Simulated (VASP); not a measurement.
# Sm3H2 (Pm-3m) in VASP: single point with PBE

Aim: the single point of Sm3H2 with PBE.

All numbers are computed with VASP 6.6.1; they aren't measurements. Logs are shortened: lines on timing, memory, paths and dates and some standing lists are left out, and cuts for length are marked.

### Step 1. The cell of the first run

It takes space group Pm-3m (No. 221, cubic). Conventional cell: a = 4.825 Å, b = 4.825 Å, c = 4.825 Å, α = 90.00°, β = 90.00°, γ = 90.00°. Within 3.2 Å of Sm (site symmetry 4/mmm) lie 2 H at 2.41 Å. H (site symmetry m-3m) has 6 Sm at 2.41 Å within 3.2 Å. H (site symmetry m-3m) has 12 Sm at 3.41 Å and 8 H at 4.18 Å within 4.5 Å.

### Step 2. Single point, PBE

The input, POSCAR:

```
Sm3H2
1.0
    4.8245654113      0.0000000000      0.0000000000
    0.0000000000      4.8245654113      0.0000000000
    0.0000000000      0.0000000000      4.8245654113
Sm H
3 2
Direct
    0.0000000000      0.5000000000      0.5000000000
    0.5000000000      0.0000000000      0.5000000000
    0.5000000000      0.5000000000      0.0000000000
    0.5000000000      0.5000000000      0.5000000000
    0.0000000000      0.0000000000      0.0000000000
```

The input, INCAR.step1:

```
SYSTEM = Sm3H2
PREC = Accurate
ENCUT = 400
EDIFF = 1E-6
ISMEAR = 0
SIGMA = 0.1
LREAL = .False.
LASPH = .True.
NELM = 200
ALGO = Normal
ISIF = 2
LWAVE = .False.
LCHARG = .True.
LMAXMIX = 6
GGA = PE
NBANDS = 26
GGA_COMPAT = .False.
NEDOS = 2001
LORBIT = 11
```

The input, KPOINTS.step1:

```
regular mesh
0
Gamma
  8 8 8
  0 0 0
```

The input, INCAR.step2:

```
SYSTEM = Sm3H2
PREC = Accurate
ENCUT = 400
EDIFF = 1E-6
ISMEAR = -5
SIGMA = 0.1
LREAL = .False.
LASPH = .True.
NELM = 200
ALGO = Normal
ISIF = 2
LWAVE = .False.
LCHARG = .False.
LMAXMIX = 6
GGA = PE
LORBIT = 11
NEDOS = 2001
ICHARG = 11
GGA_COMPAT = .False.
```

The input, KPOINTS.step2:

```
regular mesh
0
Gamma
  12 12 12
  0 0 0
```

Potentials or basis: VASP PAW PBE potentials, release 64 (Sm_3, H), 4f in core.

Run with:

```bash
> cat potpaw_PBE.64/Sm_3/POTCAR potpaw_PBE.64/H/POTCAR > POTCAR
> cp INCAR.step1 INCAR
> cp KPOINTS.step1 KPOINTS
> mpirun -np 1 vasp_std > vasp.out
> cp INCAR.step2 INCAR
> cp KPOINTS.step2 KPOINTS
> mpirun -np 1 vasp_std > vasp.out
```

OUTCAR:

```text
SYSTEM = Sm3H2
   PREC = Accurate
   ENCUT = 400
   EDIFF = 1E-6
   ISMEAR = -5
   LREAL = .False.
   LASPH = .True.
   NELM = 200
   ISIF = 2
   GGA = PE
   LORBIT = 11
   ICHARG = 11

 ion  position               nearest neighbor table
   1  0.000  0.500  0.500-   2 3.41   3 3.41   3 3.41   2 3.41   2 3.41   3 3.41   3 3.41   2 3.41

   2  0.500  0.000  0.500-   1 3.41   3 3.41   3 3.41   1 3.41   3 3.41   3 3.41   1 3.41   1 3.41

   3  0.500  0.500  0.000-   1 3.41   2 3.41   1 3.41   2 3.41   2 3.41   2 3.41   1 3.41   1 3.41

   4  0.500  0.500  0.500-
   5  0.000  0.000  0.000-

  LATTYP: Found a simple cubic cell.
 ALAT       =     4.8245654113

  Lattice vectors:

 A1 = (   4.8245654113,   0.0000000000,   0.0000000000)
 A2 = (   0.0000000000,   4.8245654113,   0.0000000000)
 A3 = (   0.0000000000,   0.0000000000,   4.8245654113)

Analysis of symmetry for initial positions (statically):
=====================================================================
 Subroutine PRICEL returns:
 Original cell was already a primitive cell.

 Routine SETGRP: Setting up the symmetry group for a
 simple cubic supercell.

 Subroutine GETGRP returns: Found 48 space group operations
 (whereof 48 operations were pure point group operations)
 out of a pool of 48 trial point group operations.

The static configuration has the point symmetry O_h .

Analysis of symmetry for dynamics (positions and initial velocities):
=====================================================================
 Subroutine PRICEL returns:
 Original cell was already a primitive cell.

 Routine SETGRP: Setting up the symmetry group for a
 simple cubic supercell.

 Subroutine GETGRP returns: Found 48 space group operations
 (whereof 48 operations were pure point group operations)
 out of a pool of 48 trial point group operations.

The dynamic configuration has the point symmetry O_h .

 Subroutine INISYM returns: Found 48 space group operations
 (whereof 48 operations are pure point group operations),
 and found     1 'primitive' translations

----------------------------------------------------------------------------------------

                                     Primitive cell

  volume of cell :     112.2987
[... 98 lines left out ...]
   LREAL  =      F    real-space projection
   EDIFFG = 0.1E-04   stopping-criterion for IOM
   NSW    =      0    number of steps for IOM
   IBRION =     -1    ionic relax: 0-MD 1-quasi-New 2-CG
   NFREE  =      0    steps in history (QN), initial steepest desc. (CG)
   ISIF   =      2    stress and relaxation
   ISYM   =      2    0-nonsym 1-usesym 2-fastsym
   POTIM  = 0.5000    time-step for ionic-motion
   TEBEG  =    0.0;   TEEND  =   0.0 temperature during run
   PSTRESS=    0.0 pullay stress
   NELECT =      35.0000    total number of electrons
   NUPDOWN=      -1.0000    fix difference up-down
   EMIN   =  10.00;   EMAX   =-10.00  energy-range for DOS
   EFERMI =   0.00;   METHOD = LEGACY
   ISMEAR =    -5;   SIGMA  =   0.10  broadening in eV -4-tet -1-fermi 0-gaus
   EFERMI_NEDOS =   21; number of points for ismear=-14 and -15
   IALGO  =     38    algorithm
   IMIX   =      4    mixing-type and parameters
     AMIX     =   0.40;   BMIX     =  1.00
     AMIX_MAG =   1.60;   BMIX_MAG =  1.00
  volume/ion in A,a.u.               =      22.46       151.57
  Fermi-wavevector in a.u.,A,eV,Ry     =   1.109957  2.097514 16.762426  1.232004
  Thomas-Fermi vector in A             =   2.246502
   LORBIT       =     11    0 simple, 1 ext, 2 COOP (PROOUT), +10 PAW based schemes
   GGA     = PE    functional components
   LHFCALC =     F    Hartree Fock is set to
   AEXX    =    0.0000 exact exchange contribution
   IVDW    =     0    specifies the selected vdW correction
   LEPSILON=     F    determine dielectric tensor
   LRPA    =     F    only Hartree local field effects (RPA)
 non-spin polarized calculation
 Fermi weights with tetrahedron method with Bloechl corrections
  energy-cutoff  :      400.00
  volume of cell :      112.30
 maximum number of plane-waves:      2064
 NGX is ok and might be reduce to    32

 number of electron      34.9999988 magnetization

 Free energy of the ion-electron system (eV)
  ---------------------------------------------------
  ext. energy  EPLUGINS =         0.00000000
  ---------------------------------------------------
  free energy    TOTEN  =       -19.05573230 eV

  energy without entropy =      -19.05573230  energy(sigma->0) =      -19.05573230

 E-fermi :   2.7755     XC(G=0):  -9.5297

 val. band max:        2.8418311075   @ k =   0.5000   0.0833   0.0000
 cond. band min:       2.7575275284   @ k =   0.3333   0.1667   0.0000
 fundamental gap:     -0.0843035791
 Fermi energy:         2.7754962223

 k-point     1 :       0.0000    0.0000    0.0000
  band No.  band energies     occupation
      1     -38.4381      2.00000
      2     -38.2418      2.00000
      3     -38.2418      2.00000
      4     -18.3197      2.00000
      5     -18.3197      2.00000
      6     -18.3197      2.00000
[... 565 lines left out ...]
     20       3.1235      0.00000
     21       3.7968      0.00000

 [... further k-points ...]
[... 5 lines left out ...]
  --------------------------------------------------------------------------------------
  -------------------------------------------------------------------------------------
  Total        0.0788951      0.0788951      0.0788951     -0.0000000     -0.0000000      0.0000000
  in kB        1.1256050      1.1256050      1.1256050     -0.0000000     -0.0000000      0.0000000
  external PRESSURE =       1.1256050 kB  Pullay stress =       0.0000000 kB

 VOLUME and BASIS-vectors are now :
 -----------------------------------------------------------------------------
  energy-cutoff  :      400.00
  volume of cell :      112.30
      direct lattice vectors                 reciprocal lattice vectors
     4.824565411  0.000000000  0.000000000     0.207272555  0.000000000  0.000000000
     0.000000000  4.824565411  0.000000000     0.000000000  0.207272555  0.000000000
     0.000000000  0.000000000  4.824565411     0.000000000  0.000000000  0.207272555

 POSITION                                       TOTAL-FORCE (eV/Angst)
 -----------------------------------------------------------------------------------
      0.00000      2.41228      2.41228         0.000000      0.000000      0.000000
      2.41228      0.00000      2.41228         0.000000      0.000000      0.000000
      2.41228      2.41228      0.00000         0.000000      0.000000      0.000000
      2.41228      2.41228      2.41228         0.000000      0.000000      0.000000
      0.00000      0.00000      0.00000         0.000000      0.000000      0.000000
 -----------------------------------------------------------------------------------
    total drift:                                0.000000     -0.000000     -0.000000

  FREE ENERGIE OF THE ION-ELECTRON SYSTEM (eV)
  ---------------------------------------------------
  free  energy   TOTEN  =       -19.0557323037 eV

  energy  without entropy=      -19.0557323037  energy(sigma->0) =      -19.05573230

 total charge

# of ion       s       p       d       tot
------------------------------------------
    1        2.212   5.867   1.100   9.178
    2        2.212   5.867   1.100   9.178
    3        2.212   5.867   1.100   9.178
    4        0.533   0.010   0.000   0.543
    5        0.383   0.003   0.000   0.386
--------------------------------------------------
tot          7.551  17.613   3.299  28.463
```

OSZICAR.step1:

```text
N       E                     dE             d eps       ncg     rms          rms(c)
DAV:   1     0.280116501515E+03    0.28012E+03   -0.14666E+04  1820   0.980E+02
DAV:   2    -0.130554234425E+02   -0.29317E+03   -0.28753E+03  2124   0.312E+02
DAV:   3    -0.199091324761E+02   -0.68537E+01   -0.66617E+01  2338   0.464E+01
DAV:   4    -0.200096108572E+02   -0.10048E+00   -0.99620E-01  2290   0.528E+00
DAV:   5    -0.200122356805E+02   -0.26248E-02   -0.26221E-02  2500   0.692E-01    0.729E+00
DAV:   6    -0.191423427596E+02    0.86989E+00   -0.14705E+00  2252   0.431E+00    0.373E+00
DAV:   7    -0.190572467419E+02    0.85096E-01   -0.47262E-01  2382   0.256E+00    0.120E+00
DAV:   8    -0.190620896739E+02   -0.48429E-02   -0.20154E-02  2176   0.653E-01    0.275E-01
DAV:   9    -0.190624423027E+02   -0.35263E-03   -0.95775E-04  2266   0.151E-01    0.357E-02
DAV:  10    -0.190624497780E+02   -0.74753E-05   -0.89358E-05  2238   0.371E-02    0.135E-02
DAV:  11    -0.190624563390E+02   -0.65610E-05   -0.99661E-06  2054   0.162E-02    0.224E-03
DAV:  12    -0.190624562585E+02    0.80508E-07   -0.43205E-07  1484   0.318E-03
   1 F= -.19062456E+02 E0= -.19050728E+02  d E =-.234564E-01
```

Run time: 79 s. Hardware: 1 thread of AMD EPYC 9R45 (Zen 5), shared host; peak memory 0.22 GiB.

What came out:

| Property | Result |
| --- | --- |
| Valence electrons inside the program's atomic spheres | Sm 9.18; H 0.54, 0.39 |

Caveat: spin-orbit coupling is left out, which moves the levels of the heavy elements; the 4f electrons are frozen in the core, so they carry no moment and show no levels; tetrahedron occupations give inexact forces and stress in metals. Spin polarisation is off, so any magnetic state and its effect on volume and gap are missing.
